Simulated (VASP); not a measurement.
Consider the following.

```
MnSb
1.0
    2.04075    -3.53468     0.00000
    2.04075     3.53468     0.00000
    0.00000     0.00000     5.59851
Mn Sb
2 2
Direct
  0.00000   0.00000   0.50000
  0.00000   0.00000   0.00000
  0.33333   0.66667   0.25000
  0.66667   0.33333   0.75000
```
Starting moments (μB, in the order of the record's atoms Mn Mn Sb Sb): 3.1 3.1 -0.1 -0.1.

Level of theory: optB88-vdW, VASP's PBE PAW potentials (set 64) (plane waves; VASP). Settings: 520 eV cut-off, Gaussian smearing of 0.050 eV, potentials Mn_pv Sb.

Problem. Give the spin-up energies of bands 11 to 24 at the high-symmetry points, in eV from the Fermi level.

Solution. 
```json
[
 {"band": "11", "Γ": "-3.97", "M": "-3.69", "K": "-4.37", "A": "-3.31", "L": "-3.28", "H": "-4.49"},
 {"band": "12", "Γ": "-3.18", "M": "-3.26", "K": "-3.32", "A": "-3.31", "L": "-3.28", "H": "-4.49"},
 {"band": "13", "Γ": "-2.84", "M": "-3.08", "K": "-3.32", "A": "-3.05", "L": "-2.97", "H": "-3.03"},
 {"band": "14", "Γ": "-2.84", "M": "-2.95", "K": "-2.68", "A": "-3.05", "L": "-2.97", "H": "-3.03"},
 {"band": "15", "Γ": "-2.49", "M": "-2.44", "K": "-2.29", "A": "-2.40", "L": "-2.29", "H": "-2.40"},
 {"band": "16", "Γ": "-2.49", "M": "-2.38", "K": "-2.29", "A": "-2.40", "L": "-2.29", "H": "-2.40"},
 {"band": "17", "Γ": "-1.61", "M": "-2.30", "K": "-2.02", "A": "-2.40", "L": "-2.16", "H": "-2.12"},
 {"band": "18", "Γ": "-1.61", "M": "-2.18", "K": "-1.72", "A": "-2.40", "L": "-2.16", "H": "-2.12"},
 {"band": "19", "Γ": "-0.10", "M": "-1.78", "K": "-1.72", "A": "-0.36", "L": "-2.02", "H": "-1.55"},
 {"band": "20", "Γ": "0.51", "M": "-1.65", "K": "-1.64", "A": "-0.36", "L": "-2.02", "H": "-1.55"},
 {"band": "21", "Γ": "0.51", "M": "-1.62", "K": "-0.61", "A": "1.92", "L": "0.26", "H": "-1.51"},
 {"band": "22", "Γ": "2.49", "M": "-0.55", "K": "-0.61", "A": "1.92", "L": "0.26", "H": "-1.51"},
 {"band": "23", "Γ": "2.49", "M": "1.07", "K": "0.42", "A": "1.92", "L": "1.45", "H": "3.37"},
 {"band": "24", "Γ": "2.82", "M": "3.42", "K": "0.42", "A": "1.92", "L": "1.45", "H": "3.37"}
]
```

Problem. Give the spin-down energies of bands 11 to 24 at the high-symmetry points, in eV from the Fermi level.

Solution. 
```
band      Γ      M      K      A      L      H
----  -----  -----  -----  -----  -----  -----
11    -2.73  -2.86  -3.58  -1.86  -2.21  -4.15
12    -1.20  -2.53  -2.46  -1.86  -2.21  -4.15
13    -0.27  -2.28  -2.46  -1.86  -1.67  -1.41
14    -0.27  -2.25  -1.91  -1.86  -1.67  -1.41
15     0.07  -1.31  -0.49   0.30   0.14   0.22
16     0.07   0.24   0.40   0.30   0.14   0.22
17     0.61   0.44   0.40   0.30   0.60   0.47
18     0.61   0.53   0.56   0.30   0.60   0.47
19     1.30   0.73   1.16   0.78   0.64   0.92
20     1.30   1.20   1.16   0.78   0.64   0.92
21     2.49   1.36   1.40   3.04   1.85   1.21
22     2.70   1.72   1.40   3.04   1.85   1.21
23     3.27   3.05   2.21   3.04   2.86   4.26
24     3.90   4.47   2.21   3.04   2.86   4.26
```

It has no gap at this level: it comes out as a metal or semimetal.

The compound is MnSb in the NiAs type structure. It was relaxed first, which changed the volume by -6 %.
